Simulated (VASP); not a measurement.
All values below come from PBE GGA, VASP's PBE PAW potentials (set 64) (plane waves; VASP).

The input files of a VASP run:

### INCAR
```
SYSTEM = Zn35S36
PREC = Normal
ENCUT = 400
EDIFF = 1E-5
NELM = 100
ALGO = Fast
LREAL = Auto
LASPH = .TRUE.
ISMEAR = 0
SIGMA = 0.05
GGA = PE
LMAXMIX = 4
LWAVE = .FALSE.
LCHARG = .FALSE.
NELMIN = 4
ISYM = 0
NELECT = 635.0
ISPIN = 2
NUPDOWN = 1
LORBIT = 10
IBRION = 2
ISIF = 2
NSW = 60
EDIFFG = -0.03
```

### KPOINTS
```
K-points
0
gamma
  1 1 1
```

### POSCAR
```
Zn35S36
1
   11.5415791077     0.0000000000     0.0000000000
   -5.7707895540     9.9952992147     0.0000000000
    0.0000000000     0.0000000000    12.6094243436
Zn S
35 36
Direct
  0.1111110000   0.2222220000   0.0000700000
  0.2222220000   0.1111110000   0.2500700000
  0.1111110000   0.2222220000   0.5000700000
  0.2222220000   0.1111110000   0.7500700000
  0.1111110000   0.5555560000   0.0000700000
  0.2222220000   0.4444440000   0.2500700000
  0.1111110000   0.5555560000   0.5000700000
  0.2222220000   0.4444440000   0.7500700000
  0.1111110000   0.8888890000   0.0000700000
  0.2222220000   0.7777780000   0.2500700000
  0.1111110000   0.8888890000   0.5000700000
  0.2222220000   0.7777780000   0.7500700000
  0.4444440000   0.2222220000   0.0000700000
  0.5555560000   0.1111110000   0.2500700000
  0.4444440000   0.2222220000   0.5000700000
  0.5555560000   0.1111110000   0.7500700000
  0.4444440000   0.5555560000   0.0000700000
  0.5555560000   0.4444440000   0.2500700000
  0.5555560000   0.4444440000   0.7500700000
  0.4444440000   0.8888890000   0.0000700000
  0.5555560000   0.7777780000   0.2500700000
  0.4444440000   0.8888890000   0.5000700000
  0.5555560000   0.7777780000   0.7500700000
  0.7777780000   0.2222220000   0.0000700000
  0.8888890000   0.1111110000   0.2500700000
  0.7777780000   0.2222220000   0.5000700000
  0.8888890000   0.1111110000   0.7500700000
  0.7777780000   0.5555560000   0.0000700000
  0.8888890000   0.4444440000   0.2500700000
  0.7777780000   0.5555560000   0.5000700000
  0.8888890000   0.4444440000   0.7500700000
  0.7777780000   0.8888890000   0.0000700000
  0.8888890000   0.7777780000   0.2500700000
  0.7777780000   0.8888890000   0.5000700000
  0.8888890000   0.7777780000   0.7500700000
  0.1111110000   0.2222220000   0.1874300000
  0.2222220000   0.1111110000   0.4374300000
  0.1111110000   0.2222220000   0.6874300000
  0.2222220000   0.1111110000   0.9374300000
  0.1111110000   0.5555560000   0.1874300000
  0.2219710000   0.4482560000   0.4357530000
  0.1111110000   0.5555560000   0.6874300000
  0.2222220000   0.4444440000   0.9374300000
  0.1111110000   0.8888890000   0.1874300000
  0.2222220000   0.7777780000   0.4374300000
  0.1111110000   0.8888890000   0.6874300000
  0.2222220000   0.7777780000   0.9374300000
  0.4444440000   0.2222220000   0.1874300000
  0.5555560000   0.1111110000   0.4374300000
  0.4444440000   0.2222220000   0.6874300000
  0.5555560000   0.1111110000   0.9374300000
  0.4444440000   0.5555560000   0.1874300000
  0.5527070000   0.4472270000   0.4387140000
  0.4424780000   0.5552290000   0.6902360000
  0.5555560000   0.4444440000   0.9374300000
  0.4444440000   0.8888890000   0.1874300000
  0.5542280000   0.7804720000   0.4375780000
  0.4444440000   0.8888890000   0.6874300000
  0.5555560000   0.7777780000   0.9374300000
  0.7777780000   0.2222220000   0.1874300000
  0.8888890000   0.1111110000   0.4374300000
  0.7777780000   0.2222220000   0.6874300000
  0.8888890000   0.1111110000   0.9374300000
  0.7777780000   0.5555560000   0.1874300000
  0.8888890000   0.4444440000   0.4374300000
  0.7777780000   0.5555560000   0.6874300000
  0.8888890000   0.4444440000   0.9374300000
  0.7777780000   0.8888890000   0.1874300000
  0.8888890000   0.7777780000   0.4374300000
  0.7777780000   0.8888890000   0.6874300000
  0.8888890000   0.7777780000   0.9374300000
```

POTCAR, in this order: Zn S (PBE.64 set). Program: vasp_gam. The INCAR's line for the spin-polarised start is left out here.

The cell is charged, with a uniform compensating background. The supercell is sampled at Γ alone, which is coarse: total energies, pressure and levels can be off, energies of defects by several tenths of an eV. The run has a spin-polarised start.

Task: Estimate the energy per atom (σ→0).

Result: 
```yaml
energy per atom (σ→0): -325.6 kJ/mol-atom
```

**OSZICAR**
```
...
  11 F= -.23965052E+03 E0= -.23962729E+03  d E =-.568739E-02  mag=     1.0000
       N       E                     dE             d eps       ncg     rms          rms(c)
DAV:   1    -0.239651173762E+03   -0.65982E-03   -0.85876E-01  1552   0.157E+00    0.229E-01
RMM:   2    -0.239651831531E+03   -0.65777E-03   -0.76399E-03  1528   0.165E-01    0.704E-02
RMM:   3    -0.239651973127E+03   -0.14160E-03   -0.14660E-03  1553   0.688E-02    0.601E-02
RMM:   4    -0.239651978149E+03   -0.50225E-05   -0.22918E-04  1546   0.347E-02    0.440E-02
RMM:   5    -0.239651972483E+03    0.56664E-05   -0.71685E-05  1370   0.182E-02
  12 F= -.23965197E+03 E0= -.23962892E+03  d E =-.145529E-02  mag=     1.0000
```

The cell is a supercell with a defect, built from a database entry that may be metastable or hypothetical: vac_Zn, charge +1.
